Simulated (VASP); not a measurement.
Calculation: PBEsol GGA, VASP's PBE PAW potentials (set 64) (plane waves; VASP).

The input files of a VASP run:

**INCAR**
```
! general
SYSTEM =HgTe
PREC   =Accurate
ENCUT  =400
LREAL  =.FALSE.
LASPH  =.TRUE.

! electronic loop
EDIFF  =1E-6   ! SCF stop (eV)
NELM   =100
ALGO   =Normal   ! blocked Davidson
LMAXMIX=6   ! l cut-off of mixed one-centre charges

! smearing
ISMEAR =1   ! Methfessel-Paxton
SIGMA  =0.1   ! width (eV)

! functional
GGA    =PS

! ions
ISIF   =2

! output
LWAVE  =.TRUE.
LCHARG =.FALSE.
LORBIT =11
```

### POSCAR
```
HgTe
13.0040350
  0.3545272596   0.0000000000   0.0000000000
  0.0000000000   0.3545272596   0.0000000000
  0.0000000000   0.0000000000   0.4999999891
Hg Te
2 2
Direct
  0.0000000000   0.0000000000   0.0000000000
  0.5000000000   0.5000000000   0.5000000000
  0.5000000000   0.0000000000   0.2500000000
  0.0000000000   0.5000000000   0.7500000000
```

### KPOINTS_OPT
```
k-points along high-symmetry lines
15
Line-mode
Reciprocal
  0.000000   0.000000   0.000000 ! GAMMA
  0.500000   0.500000   0.000000 ! S

  0.000000   0.000000   0.000000 ! GAMMA
  0.000000   0.000000   0.500000 ! Z

  0.000000   0.000000   0.000000 ! GAMMA
  0.500000   0.000000   0.000000 ! X

  0.000000   0.000000   0.000000 ! GAMMA
  0.000000   0.500000   0.000000 ! Y

  0.000000   0.000000   0.000000 ! GAMMA
  0.500000   0.000000   0.500000 ! U

  0.000000   0.000000   0.000000 ! GAMMA
  0.000000   0.500000   0.500000 ! T

  0.500000   0.500000   0.000000 ! S
  0.500000   0.500000   0.500000 ! R

  0.000000   0.000000   0.500000 ! Z
  0.500000   0.500000   0.500000 ! R
```

KPOINTS:
```
Regular mesh
0
gamma
7 7 5
0 0 0
```

POTCAR, in this order: Hg Te (PBE.64 set). Program: vasp_std.

Output

### OUTCAR
```
 ion  position               nearest neighbor table
   1  0.000  0.000  0.000-   3 2.82   4 2.82   4 2.82   3 2.82
   2  0.500  0.500  0.500-   3 2.82   4 2.82   3 2.82   4 2.82
   3  0.500  0.000  0.250-   1 2.82   2 2.82   2 2.82   1 2.82
   4  0.000  0.500  0.750-   1 2.82   2 2.82   1 2.82   2 2.82
  LATTYP: Found a simple tetragonal cell.
 ALAT       =     4.6102848921
 C/A-ratio  =     1.4103287565
 Subroutine PRICEL returns following result:
  LATTYP: Found a body centered tetragonal cell.
 ALAT       =     4.6102848921
 C/A-ratio  =     1.4103287565
 Subroutine GETGRP returns: Found  8 space group operations
The static configuration has the point symmetry D_2d.
The dynamic configuration has the point symmetry D_2d.
 Subroutine INISYM returns: Found  8 space group operations
 Subroutine IBZKPT returns following result:
 Found     30 irreducible k-points:

 Following reciprocal coordinates:
            Coordinates               Weight
  0.000000  0.000000  0.000000      1.000000
  0.142857  0.000000  0.000000      4.000000
  0.285714  0.000000  0.000000      4.000000
  0.428571  0.000000  0.000000      4.000000
  0.142857  0.142857  0.000000      4.000000
  0.285714  0.142857  0.000000      8.000000
  0.428571  0.142857  0.000000      8.000000
  0.285714  0.285714  0.000000      4.000000
  0.428571  0.285714  0.000000      8.000000
  0.428571  0.428571  0.000000      4.000000
  0.000000  0.000000  0.200000      2.000000
  0.142857  0.000000  0.200000      8.000000
  0.285714  0.000000  0.200000      8.000000
  0.428571  0.000000  0.200000      8.000000
  0.142857  0.142857  0.200000      8.000000
  0.285714  0.142857  0.200000     16.000000
  0.428571  0.142857  0.200000     16.000000
  0.285714  0.285714  0.200000      8.000000
  0.428571  0.285714  0.200000     16.000000
  0.428571  0.428571  0.200000      8.000000
  0.000000  0.000000  0.400000      2.000000
  0.142857  0.000000  0.400000      8.000000
  0.285714  0.000000  0.400000      8.000000
  0.428571  0.000000  0.400000      8.000000
  0.142857  0.142857  0.400000      8.000000
  0.285714  0.142857  0.400000     16.000000
  0.428571  0.142857  0.400000     16.000000
  0.285714  0.285714  0.400000      8.000000
  0.428571  0.285714  0.400000     16.000000
  0.428571  0.428571  0.400000      8.000000
   k-points           NKPTS =     30   k-points in BZ     NKDIM =     30   number of bands    NBANDS=     22
   number of dos      NEDOS =    301   number of ions     NIONS =      4
   total plane-waves  NPLWV =  37800
   dimension x,y,z NGX =    30 NGY =   30 NGZ =   42
   dimension x,y,z NGXF=    60 NGYF=   60 NGZF=   84
   ions per type =               2   2
   PREC   = accura    normal or accurate (medium, high low for compatibility)
   ISTART =      0    job   : 0-new  1-cont  2-samecut
   ICHARG =      2    charge: 1-file 2-atom 10-const
   ISPIN  =      1    spin polarized calculation?
   LNONCOLLINEAR =      F non collinear calculations
   LSORBIT =      F    spin-orbit coupling
   INIWAV =      1    electr: 0-lowe 1-rand  2-diag
   ENCUT  =  400.0 eV  29.40 Ry    5.42 a.u.   7.52  7.52 10.60*2*pi/ulx,y,z
   NELM   =    100;   NELMIN=  2; NELMDL= -5     # of ELM steps
   EDIFF  = 0.1E-05   stopping-criterion for ELM
   LREAL  =      F    real-space projection
   NLSPLINE    = F    spline interpolate recip. space projectors
   LMAXMIX     =    6 max onsite mixed and CHGCAR
   VOSKOWN=      0    Vosko Wilk Nusair interpolation
   EDIFFG = 0.1E-04   stopping-criterion for IOM
   NSW    =      0    number of steps for IOM
   NBLOCK =      1;   KBLOCK =      1    inner block; outer block
   IBRION =     -1    ionic relax: 0-MD 1-quasi-New 2-CG
...
```

### OSZICAR
```
       N       E                     dE             d eps       ncg     rms          rms(c)
DAV:   1     0.209186014655E+03    0.20919E+03   -0.13895E+04  1320   0.115E+03
DAV:   2     0.180723448423E+01   -0.20738E+03   -0.20221E+03  1470   0.289E+02
DAV:   3    -0.906463453736E+01   -0.10872E+02   -0.10753E+02  1554   0.670E+01
DAV:   4    -0.921327723666E+01   -0.14864E+00   -0.14856E+00  1656   0.717E+00
DAV:   5    -0.921469186214E+01   -0.14146E-02   -0.14146E-02  1602   0.728E-01    0.106E+01
DAV:   6    -0.876879315473E+01    0.44590E+00   -0.12402E+00  1410   0.130E+01    0.826E+00
DAV:   7    -0.875799777403E+01    0.10795E-01   -0.39981E-01  1386   0.376E+00    0.292E+00
DAV:   8    -0.875161650648E+01    0.63813E-02   -0.49594E-02  1392   0.236E+00    0.890E-01
DAV:   9    -0.875155152820E+01    0.64978E-04   -0.44733E-03  1488   0.712E-01    0.282E-01
DAV:  10    -0.875145032293E+01    0.10121E-03   -0.53488E-04  1480   0.228E-01    0.519E-02
DAV:  11    -0.875146213870E+01   -0.11816E-04   -0.23411E-04  1428   0.131E-01    0.520E-02
DAV:  12    -0.875145737080E+01    0.47679E-05   -0.19915E-05  1410   0.434E-02    0.391E-02
DAV:  13    -0.875145524290E+01    0.21279E-05   -0.18025E-05  1446   0.305E-02    0.224E-02
DAV:  14    -0.875145564492E+01   -0.40202E-06   -0.21166E-06  1106   0.101E-02
   1 F= -.87514556E+01 E0= -.87514034E+01  d E =-.156638E-03
       N       E                     dE             ncg
       N       E                     dE             ncg
       N       E                     dE             ncg
       N       E                     dE             ncg
```

**OUTCAR**
```
------------------------ aborting loop because EDIFF is reached ----------------------------------------
  FORCE on cell =-STRESS in cart. coord.  units (eV):
  Direction    XX          YY          ZZ          XY          YZ          ZX
  --------------------------------------------------------------------------------------
  Total        0.0179017      0.0179017      0.0224641      0.0000000      0.0000000      0.0000000
  in kB        0.2075400      0.2075400      0.2604325      0.0000000      0.0000000      0.0000000
  external PRESSURE =       0.2251708 kB  Pullay stress =       0.0000000 kB
  volume of cell :      138.20
      direct lattice vectors                 reciprocal lattice vectors
     4.610284892  0.000000000  0.000000000     0.216906335  0.000000000  0.000000000
     0.000000000  4.610284892  0.000000000     0.000000000  0.216906335  0.000000000
     0.000000000  0.000000000  6.502017359     0.000000000  0.000000000  0.153798421
 POSITION                                       TOTAL-FORCE (eV/Angst)
 -----------------------------------------------------------------------------------
      0.00000      0.00000      0.00000         0.000000      0.000000      0.000000
      2.30514      2.30514      3.25101        -0.000000     -0.000000     -0.000000
      2.30514      0.00000      1.62550        -0.000000      0.000000      0.000000
      0.00000      2.30514      4.87651        -0.000000     -0.000000     -0.000000
 -----------------------------------------------------------------------------------
    total drift:                                0.000000      0.000000     -0.000000
  FREE ENERGIE OF THE ION-ELECTRON SYSTEM (eV)
  ---------------------------------------------------
  free  energy   TOTEN  =        -8.7514556449 eV

  energy  without entropy=       -8.7512990065  energy(sigma->0) =       -8.75140343

 total charge

# of ion       s       p       d       tot
------------------------------------------
    1        0.748   0.405   9.349  10.503
    2        0.748   0.405   9.349  10.503
    3        1.372   1.956   0.031   3.358
    4        1.372   1.956   0.031   3.358
--------------------------------------------------
tot          4.240   4.721  18.761  27.722
```
(Selected blocks of OUTCAR.)

OUTCAR:
```
 val. band max:        2.7167610475   @ k =   0.0000   0.0000   0.0000

 cond. band min:       3.3671741541   @ k =   0.1429   0.0000   0.0000


 Fermi energy:         2.7281880224

 k-point     1 :       0.0000    0.0000    0.0000
  band No.  band energies     occupation
      1      -9.1482      2.00000
      2      -8.4054      2.00000
      3      -4.5011      2.00000
      4      -4.5011      2.00000
      5      -4.5009      2.00000
      6      -4.3277      2.00000
      7      -4.1754      2.00000
      8      -4.1754      2.00000
      9      -3.9939      2.00000
     10      -3.9921      2.00000
     11      -3.9333      2.00000
     12      -3.5669      2.00000
     13      -2.6245      2.00000
     14       0.5074      2.00000
     15       0.5074      2.00000
     16       1.8520      2.00000
     17       2.7087      1.32295
     18       2.7087      1.32295
     19       2.7168      1.19201
     20       4.5490     -0.00000
     21       5.1441      0.00000
     22       6.9330      0.00000

 k-point     2 :       0.1429    0.0000    0.0000
  band No.  band energies     occupation
      1      -9.0832      2.00000
      2      -8.4078      2.00000
      3      -4.4862      2.00000
      4      -4.4820      2.00000
      5      -4.4750      2.00000
      6      -4.3151      2.00000
      7      -4.1942      2.00000
      8      -4.1584      2.00000
      9      -3.9998      2.00000
     10      -3.9901      2.00000
     11      -3.9466      2.00000
     12      -3.5131      2.00000
     13      -2.6519      2.00000
     14       0.1807      2.00000
     15       0.6352      2.00000
     16       0.9394      2.00000
     17       2.3884      2.00002
     18       2.6329      2.03903
     19       3.3672     -0.00000
     20       4.7596      0.00000
     21       5.7079      0.00000
     22       6.7039      0.00000

 k-point     3 :       0.2857    0.0000    0.0000
  band No.  band energies     occupation
      1      -8.9121      2.00000
...
```

Unless said otherwise, spin-orbit coupling is left out, though it shifts the bands of the heavy elements here.

The compound is HgTe in the zinc blende structure. This cell stands for a film held at an in-plane strain of +0 % and +0 %, run as a periodic bulk cell without vacuum. Its c/a of 1.4103 is slightly below the cubic √2, so the small splitting of bands 17 to 19 at Γ isn't a property of cubic HgTe.

The run finds no gap: bands 17 to 19 are partly filled at Γ. The "val. band max" and "cond. band min" lines only compare band 19 at two k-points of a coarse mesh, and their difference isn't a band gap. The cell holds two formula units, twice the primitive cell, so its bands are folded and the path's labels are not those of the zinc blende zone.
